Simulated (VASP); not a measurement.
All values below come from r2SCAN meta-GGA, VASP's PBE PAW potentials (set 64) (plane waves; VASP 6.6.1).

Gaps are without spin-orbit coupling.

```
Item                                                    Value
---------------------------------------------  --------------
volume per atom                                22.72 Å^3/atom
band gap (over mesh and band path)                    0.37 eV
smallest direct gap (over mesh and band path)         0.37 eV
```

**Question.** Which relaxed crystal gives these values?
(A) SrBrF, P4/nmm (129)
(B) CuI, Pc (7)
(C) Ge, Fd-3m (227)
(D) CsH, Pm-3m (221)

**Answer.** C, Ge, Fd-3m (227)
